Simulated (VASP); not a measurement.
Write the native input for VASP 6.6.1 that does the following.

* Task: single point
* Functional: PBEsol
* Potentials or basis: VASP PAW PBE potentials, release 64 (In_d, Bi_d)
* Cutoff: 520 eV
* k mesh: 8 × 8 × 11
* Occupations: fermi-dirac, width 0.05 eV
* Spin: no spin polarisation
* Dipole correction: no
* Further INCAR settings: ALGO = Normal; EDIFF = 1e-06; NBANDS = 28

The structure of In2Bi lies in POSCAR:

```
In2Bi
1.0
    4.7962417089      0.0000000000      0.0000000000
   -2.3981208545      4.1536671626      0.0000000000
    0.0000000000      0.0000000000      2.9445022680
In Bi
2 1
Direct
    0.6666666667      0.3333333333      0.5000000000
    0.3333333333      0.6666666667      0.5000000000
    0.0000000000      0.0000000000      0.0000000000
```

The input as run:

INCAR

```
PREC     = Accurate       # precision mode
ENCUT    = 520            # plane-wave cutoff, eV
EDIFF    = 1E-6           # SCF threshold, eV
ISMEAR   = -1             # smearing method
SIGMA    = 0.05           # smearing width, eV
LREAL    = False          # projectors in reciprocal space
LASPH    = True           # aspherical terms in the spheres
NELM     = 60             # most SCF steps
ALGO     = Normal         # electronic algorithm
ISIF     = 2              # what is computed and relaxed
LWAVE    = False          # write WAVECAR
LCHARG   = False          # write CHGCAR
GGA      = PS             # functional
NBANDS   = 28             # bands
```

KPOINTS

```
Automatic mesh
0
Gamma
  8 8 11
```

Potentials or basis: VASP PAW PBE potentials, release 64 (In_d, Bi_d).

Command:

```bash
$ cat potpaw_PBE.64/In_d/POTCAR potpaw_PBE.64/Bi_d/POTCAR > POTCAR
$ mpirun -np 1 vasp_std > vasp.out
```

It gave:

```
Pressure               : 38.1 GPa
Band gap on the k mesh : zero (an odd number of electrons rules out a gap without spin polarisation)
```

Caveat: the cell stands under pressure; the PAW data sets were made with another functional, which shifts forces and pressure a little; spin-orbit coupling is left out, which moves the levels of the heavy elements.

Wall time 33 s on 1 thread of Intel(R) Xeon(R) 6975P-C (Granite Rapids), with other jobs on the host, peak memory 0.23 GiB.
